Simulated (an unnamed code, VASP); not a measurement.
# Y2C in two plane-wave programs

Aim: how closely do two programs agree when they are given the same cell, functional and k mesh? Of the first pair: The structure shown is the start of the unnamed-code relaxation below; VASP solves that cell, so the two are compared at the walk's first step.

Calculated with the unnamed code; plane waves, with VASP 6.6.1 beside it; LDA.

## Step 1: Set-up

The cell holds 3 atoms: 1 C and 2 Y. Its edges and angles: a = 3.478 Å, b = 3.478 Å, c = 28.600 Å, α = 90.0°, β = 90.0°, γ = 120.0°. Vacuum lies along c.

Structure file:

```cif
data_structure
_symmetry_space_group_name_H-M 'P 1'
_symmetry_Int_Tables_number 1
_cell_length_a 3.4776
_cell_length_b 3.4776
_cell_length_c 28.6000
_cell_angle_alpha 90.000
_cell_angle_beta 90.000
_cell_angle_gamma 120.000
_cell_volume 299.54
loop_
_atom_site_label
_atom_site_type_symbol
_atom_site_fract_x
_atom_site_fract_y
_atom_site_fract_z
_atom_site_occupancy
C1 C 0.00000 0.00000 0.34965 1
Y2 Y 0.33333 0.66667 0.39589 1
Y3 Y 0.66667 0.33333 0.30341 1
```

## Step 2: unnamed code: relaxation, LDA

The unnamed code runs on its default PAW (the set named soft_2) files.

The two programs are compared at the cell with which this relaxation starts, whose forces are those of its first step.

input.yaml

```yaml
crystal:
  lattice:
    - [3.4775830751, 0.0, 0.0]
    - [-1.7387915376, 3.0116752868, 0.0]
    - [0.0, 0.0, 28.6]
  atoms:
    - { symbol: C, position: [0.0, 0.0, 0.3496503497] }
    - { symbol: "Y", position: [0.3333333333, 0.6666666667, 0.3958859467] }
    - { symbol: "Y", position: [0.6666666667, 0.3333333333, 0.3034147526] }
  periodic: [true, true, false]
kpoints:
  mp_grid: { grid: [12, 12, 1] }
hamiltonian:
  xc: lda
scf:
  occupations: { method: gaussian, width: 0.1 }
output:
  forces: true
  stress: true
  eigenvalues: true
  write_density: true
  write_potential: true
  elf: true
  volumetric_format: npy
relax:
  adjacent_minimum: "off"
  f_tol: 0.005
  max_steps: 80
  cell: { stress_2d_tol: 0.02 }
```

Launch:

```
$ dft run input.yaml --threads 2 --pin off --max-ram 5120MiB --backend cpu --events-out ev --progress --plain --runs-dir out
```

Numbers of over 12 decimals in the logs are rounded to 6 here.

Output:

```text
Engine: dft, aarch64-unknown-linux-gnu
Pseudopotentials: kind: paw
Pseudopotential: C, paw, valence charge 4, recommended cutoff 420 eV (normal), C.paw
Pseudopotential: Y, paw, valence charge 11, recommended cutoff 420 eV (normal), Y.paw
Functional definition: SPW92
  exchange = slater_x
  correlation = pw_c
Crystal: 3 atoms, lattice volume = 299.538 Å³
Basis set: ecut = 420 eV, 5813 PW (Γ)
Bands: 17, of which v1, the nominal top of the filled ones, is band 13 counted from 1 (12 counted from 0)
Symmetry: 12 space group operations
Space group: P-3m1 (ITA 164), of the structure as read, at distance tolerance 6.7e-5 Å
k-points: 19 of 144
Non-local potential: C, projectors of the file, l = 0: 2, l = 1: 2, l = 2: 1
Non-local potential: Y, projectors of the file, l = 0: 3, l = 1: 2, l = 2: 2, l = 3: 1
PAW form: soft (Blöchl's): semilocal exchange-correlation on the pseudo side does not see the compensation charge
PAW frozen core: C, regenerated for the run's functional, and the local potential with it (the file was generated under x = pbe(κ = 0.804, μ = 0.219515), c = pbe(β = 0.066725))
PAW frozen core: Y, regenerated for the run's functional, and the local potential with it (the file was generated under x = pbe(κ = 0.804, μ = 0.219515), c = pbe(β = 0.066725))
PAW one-centre angular grid: C, 110 points (default); XC on 64 Gauss nodes
PAW one-centre angular grid: Y, 590 points (default); XC on 64 Gauss nodes
Initial density: superposition of atomic densities (neutral atoms: chi_scale 0, normalization atom), corrected by the library's trained network
Initial wavefunctions: pseudopotential atomic-orbital guess
Functional: x = slater, c = lda
SCF iter   1: F=—  HF=-7733.991567 eV  |F-HF|=—  |Δ(HF+E_count)|=         —  Δρ=4.37e-3  dr2=9.67e-2  ethr=1.77e-3  ⟨swp⟩=9.6  Hψ=2390  notcnv=0
preconditioner: auto → LDOS  [metal: Δε(μ)=0.072 eV  Ē_g=4.576 eV  σ=0.100 eV  W_gap=0.36  n_scr=16 (ndim 8)  ℏωp=6.8 eV  f_vac=0.707  D(μ)=3.22/eV (n_scr^D=12)  β→1.0]
SCF iter   2: F=—  HF=-7733.983670 eV  |F-HF|=—  |Δ(HF+E_count)|=   7.90e-3  Δρ=2.82e-3  dr2=3.16e-2  ethr=3.72e-4  ⟨swp⟩=3.2  Hψ=761  notcnv=0  defer=1
SCF iter   3: F=—  HF=-7733.977807 eV  |F-HF|=—  |Δ(HF+E_count)|=   5.86e-3  Δρ=4.28e-4  dr2=8.09e-4  ethr=1.22e-4  ⟨swp⟩=2.4  Hψ=443  notcnv=0  defer=1
SCF iter   4: F=—  HF=-7733.978013 eV  |F-HF|=—  |Δ(HF+E_count)|=   2.06e-4  Δρ=1.91e-4  dr2=1.93e-4  ethr=3.11e-6  ⟨swp⟩=3.6  Hψ=728  notcnv=0  defer=1
SCF iter   5: F=—  HF=-7733.978004 eV  |F-HF|=—  |Δ(HF+E_count)|=   8.57e-6  Δρ=5.26e-5  dr2=2.40e-5  ethr=7.42e-7  ⟨swp⟩=2.3  Hψ=551  notcnv=0  defer=1
SCF iter   6: F=—  HF=-7733.978123 eV  |F-HF|=—  |Δ(HF+E_count)|=   1.18e-4  Δρ=2.02e-5  dr2=3.33e-6  ethr=9.22e-8  ⟨swp⟩=3.2  Hψ=635  notcnv=0  defer=1
SCF iter   7: F=—  HF=-7733.978123 eV  |F-HF|=—  |Δ(HF+E_count)|=   2.43e-7  Δρ=6.04e-6  dr2=3.18e-7  ethr=1.28e-8  ⟨swp⟩=3.2  Hψ=649  notcnv=0  defer=1
SCF iter   8: F=-7733.978123 eV  HF=-7733.978123 eV  |F-HF|=4.78e-9  |Δ(HF+E_count)|=   1.72e-7  Δρ=1.76e-6  dr2=2.53e-8  ethr=3.85e-10  ⟨swp⟩=17.6  Hψ=3399  notcnv=0
SCF 1 converged in 8 iterations: F = -7733.978123 eV  dr2 = 2.53e-8
  greatest PAW one-centre occupation: 0.993 electrons in one spin orbital (limit 2), on the Y atom at site 2 (counted from 0), in its partial waves of l = 0
relax step   1: F+E_penalty+E_count = -7733.97812277 eV  Δ(F+E_penalty+E_count) = +0.000e0 eV  max|allowed force component| = 1.327e-1 eV/Å  Δτ_max = 0.0000 Å  P = -0.201 N/m  Ω = 299.538 Å³  fix = [c, alpha, beta]  reactions: c -0.000 N/m  (8 SCF iters, dr2 threshold 1.00e-7 eV, accepted)
[...]
relax step   5: F+E_penalty+E_count = -7733.98064308 eV  Δ(F+E_penalty+E_count) = -6.559e-5 eV  max|allowed force component| = 1.432e-3 eV/Å  Δτ_max = 0.0003 Å  P = +0.002 N/m  Ω = 297.265 Å³  energy of the carried Pulay correction = +2.928e-4 eV  fix = [c, alpha, beta]  reactions: c +0.000 N/m  (6 SCF iters, dr2 threshold 8.23e-9 eV, accepted)
[...]
relax step   6: F+E_penalty+E_count = -7733.98036703 eV  Δ(F+E_penalty+E_count) = +2.760e-4 eV  max|allowed force component| = 1.427e-3 eV/Å  Δτ_max = 0.0000 Å  P = -0.003 N/m  Ω = 297.265 Å³  fix = [c, alpha, beta]  reactions: c -0.000 N/m  stress off target by 2.63e-3 N/m on what of the cell is left free  SCF on the basis re-selected at this cell (its energy is not comparable with the rows above)  (6 SCF iters)
basis re-selected at this cell: Δ(F+E_penalty+E_count) = +2.760e-4 eV, ΔP = -0.004 N/m vs the last step (what re-selecting the basis moved, of the pressure what is left beyond the Pulay correction that the steps carried, after the strain that the cell walked since its last selection, with what the two solves' SCF thresholds leave and, on support functions, any second-order correction that the steps lacked; it is no m [...]
WARN: The output density's exchange-correlation potential varies sharply where the density is thin. Do not read a vacuum level from v_tot or v_xc, or from such a field of the output density. On a cell that repeats whose density bears no net charge and no dipole along the vacuum's axis use v_es (v_loc + v_h of the components); under efield.dipole_correction with no amplitude use v_es + v_field, which holds any externa [...]
SCF converged after 6 iterations
Free energy (F): -7733.980367 eV
Harris-Foulkes:  -7733.980367 eV  (|F-HF|=4.55e-12)
Internal energy: -7733.963943 eV  (E = F + TS)
E sigma→0 (E₀):  -7733.972155 eV
Entropy (-TS):   -0.016424 eV (-5.475 meV/atom)
Fermi energy:    -3.991980 eV
--- Per-component energies (eV) ---
  E_band       = -567.149457
  E_kinetic    = 703.379370
  E_local      = -34210.387812  (includes V_loc(G=0)·N_el)
  E_nonlocal   = 136.606024
  E_hartree    = 16690.768706
  E_xc         = -392.358190
  E_vxc        = -458.041505  (∫ρ·V_xc dr)
  E_paw        = -5540.099900  (= ΣΔE_a)
  E_vpaw       = -120.242880  (= ΣTr[D̂ρ^β])
  E_aug_tail   = 0.000009  (compensation charges beyond the density's cutoff)
  E_ewald      = 14877.405846
  E_core_change = 0.722004  (= ΣΔE_core)
  E_smearing   = -0.016424  (= −TS)
  E_closure    = 0.000000  (closes the sum)
  Σ components = -7733.980367   (vs F -7733.980367, Δ=0.00e0)
--- Forces (eV/Å), atoms counted from 1 ---
  atom   1  C      0.00000000     0.00000000     0.00000000
  atom   2  Y      0.00000000    -0.00000000     0.00142742
  atom   3  Y     -0.00000000     0.00000000    -0.00142742
  max |Σ_I F_I| component: 4.63e-18 eV/Å
--- 2D stress c σ (N/m, compression-positive) ---
       -0.002633       0.000000       0.000000
        0.000000      -0.002633       0.000000
        0.000000       0.000000      -0.000000
  P = ½ c Tr σ = -0.0026 N/m
--- Band table (eV; the first three rows and the last of 19) ---
  k-point 0: bands = [... 9 lower, -8.0833, -5.5482, -5.5482, -5.0181, -4.2929, -2.7501, -1.8774, -1.8774]
  k-point 1: bands = [... 9 lower, -7.9184, -5.9178, -5.5133, -4.7003, -4.2703, -2.6699, -2.2550, -1.7387]
  k-point 2: bands = [... 9 lower, -7.4867, -6.3763, -5.4381, -4.4065, -4.1402, -3.0243, -2.3707, -1.3617]
  k-point 18: bands = [... 9 lower, -6.3991, -6.3991, -5.6495, -3.2993, -3.2993, -3.2953, -2.2387, -0.4623]
--- Relaxed structure (5 steps of the walk, 4 accepted, 1 SCFs on fresh bases) ---
  F+E_penalty+E_count = -7733.98036703 eV   max|allowed force component| = 1.427e-3 eV/Å   (the final SCF, on the basis selected at the relaxed cell)
  cell:  # Å, volume = 297.2646 Å³
    - [3.464362, 2.875768460284403e-11, 0]
    - [-1.732181, 3.000225, 0]
    - [0, 0, 28.6]
  atoms:
    - { symbol: C, position: [0, 0, 0.349650] }
    - { symbol: Y, position: [0.333333, 0.666667, 0.396333] }
    - { symbol: Y, position: [0.666667, 0.333333, 0.302968] }
```

Wall time 23 s (2 threads of Arm Neoverse V1, shared host); peak memory 0.49 GiB.

Reading the cycles: dr2 is the Hartree energy of the density residual (eV), the measure of convergence; HF is the Harris–Foulkes estimate of the energy, which meets the free energy F at convergence.

## Step 3: VASP: single point, LDA, start cell, pair 1

The same cell, functional (in two slightly different forms), mesh and smearing now go to VASP, with its own data sets.

Lines of VASP's logs that name or quote its potential files are left out.

INCAR

```
SYSTEM = Y2C
PREC = Accurate
ENCUT = 520
EDIFF = 1E-7
ISMEAR = 0
SIGMA = 0.1
LREAL = .FALSE.
LASPH = .TRUE.
NELM = 60
ALGO = Fast
ISIF = 2
LWAVE = .FALSE.
LCHARG = .TRUE.
LDIPOL = .TRUE.
IDIPOL = 3
DIPOL = 0.5 0.5 0.350
LELF = .TRUE.
LVHAR = .TRUE.
LVACPOTAV = .TRUE.
NBANDS = 20
```

POSCAR

```
Y2C
1.0
    3.4775830751      0.0000000000      0.0000000000
   -1.7387915376      3.0116752868      0.0000000000
    0.0000000000      0.0000000000     28.6000000000
C Y
1 2
Direct
    0.0000000000      0.0000000000      0.3496503497
    0.3333333333      0.6666666667      0.3958859467
    0.6666666667      0.3333333333      0.3034147526
```

KPOINTS

```
regular mesh
0
G
  12 12 1
  0 0 0
```

PAW data sets: C and Y_sv (LDA family, release 64).

Launch:

```
$ mpirun -np 1 vasp_std > vasp.out
```

Output:

```text
[banner, memory and clock lines left out]
POSCAR found type information on POSCAR C Y
 POSCAR found :  2 types and       3 ions
 LDA part: xc-table for (Slater(with rela. corr.)+CA(PZ))
 , standard interpolation
 POSCAR, INCAR and KPOINTS ok, starting setup
 FFT: planning ... GRIDC
 FFT: planning ... GRID_SOFT
 FFT: planning ... GRID
 WAVECAR not read
 entering main loop
N       E                     dE             d eps       ncg     rms          rms(c)
DAV:   1     0.124242555314E+03    0.12424E+03   -0.12173E+04  1000   0.999E+02
DAV:   2    -0.127445544163E+02   -0.13699E+03   -0.13258E+03  1032   0.230E+02
DAV:   3    -0.310663871715E+02   -0.18322E+02   -0.18087E+02  1236   0.561E+01
DAV:   4    -0.323672503096E+02   -0.13009E+01   -0.12901E+01  1128   0.158E+01
DAV:   5    -0.324013692437E+02   -0.34119E-01   -0.34112E-01  1148   0.245E+00    0.472E+01
RMM:   6    -0.239079084456E+02    0.84935E+01   -0.24081E+01   952   0.160E+01    0.338E+01
RMM:   7    -0.238095820136E+02    0.98326E-01   -0.32719E+00  1147   0.802E+00    0.104E+01
RMM:   8    -0.238883504499E+02   -0.78768E-01   -0.16903E+00  1346   0.416E+00    0.276E+00
RMM:   9    -0.238815369333E+02    0.68135E-02   -0.24671E-01  1140   0.224E+00    0.169E+00
RMM:  10    -0.238848200390E+02   -0.32831E-02   -0.10515E-01  1411   0.120E+00    0.442E-01
RMM:  11    -0.238885726163E+02   -0.37526E-02   -0.41070E-02  1425   0.706E-01    0.396E-01
RMM:  12    -0.238901993139E+02   -0.16267E-02   -0.12920E-02  1385   0.500E-01    0.118E-01
RMM:  13    -0.238910547630E+02   -0.85545E-03   -0.59647E-03  1432   0.295E-01    0.511E-02
RMM:  14    -0.238915364454E+02   -0.48168E-03   -0.25088E-03  1438   0.179E-01    0.461E-02
[...]
RMM:  21    -0.238924117673E+02   -0.17594E-04   -0.24546E-05  1292   0.147E-02    0.206E-03
RMM:  22    -0.238924258920E+02   -0.14125E-04   -0.13941E-05  1255   0.106E-02    0.137E-03
RMM:  23    -0.238924296783E+02   -0.37863E-05   -0.73330E-06  1185   0.764E-03    0.870E-04
RMM:  24    -0.238924310608E+02   -0.13825E-05   -0.38537E-06  1090   0.544E-03    0.808E-04
RMM:  25    -0.238924319575E+02   -0.89668E-06   -0.22834E-06  1019   0.419E-03    0.368E-04
RMM:  26    -0.238924325371E+02   -0.57964E-06   -0.14036E-06   901   0.317E-03    0.292E-04
RMM:  27    -0.238924326662E+02   -0.12908E-06   -0.85858E-07   796   0.242E-03    0.229E-04
RMM:  28    -0.238924327050E+02   -0.38784E-07   -0.55959E-07   740   0.194E-03
   1 F= -.23892433E+02 E0= -.23884289E+02  d E =-.162866E-01
[... lines that VASP prints between these steps are left out, but for these:]
WARNING in EDDRMM: call to ZHEGV failed, returncode =   6  3     12
WARNING in EDDRMM: call to ZHEGV failed, returncode =   6  3      9
WARNING in EDDRMM: call to ZHEGV failed, returncode =   8  4      9
 num prob  num prob WARNING in EDDRMM: call to ZHEGV failed, returncode =   6  3     17
|                                                                             |
|           W    W    AA    RRRRR   N    N  II  N    N   GGGG   !!!           |
|           W    W   A  A   R    R  NN   N  II  NN   N  G    G  !!!           |
|           W    W  A    A  R    R  N N  N  II  N N  N  G       !!!           |
|           W WW W  AAAAAA  RRRRR   N  N N  II  N  N N  G  GGG   !            |
|           WW  WW  A    A  R   R   N   NN  II  N   NN  G    G                |
|           W    W  A    A  R    R  N    N  II  N    N   GGGG   !!!           |
|                                                                             |
|     Did not find any points to average over, which means that no vacuum     |
|     field-free region was found. Please increase the size of  your cell     |
|     in the dimension of the dipole correction to obtain accurate            |
|     workfunction values.                                                    |
|                                                                             |
```

[end of part 1 of 2]

[Lines on the potential files, build, host, timing and source positions are cut from VASP's logs without a mark.]

[Logs are printed without paths, hosts, clocks, repeated set-up lines and the standing remarks that a program may print on its own settings, such as how far it seeks lower states.]

[Hosts, paths, dates, database ids (printed as entryN), source tags and the programs' standing remarks are cut or masked in the printed files.]

[VASP runs that did not converge can be left out without a line of their own.]
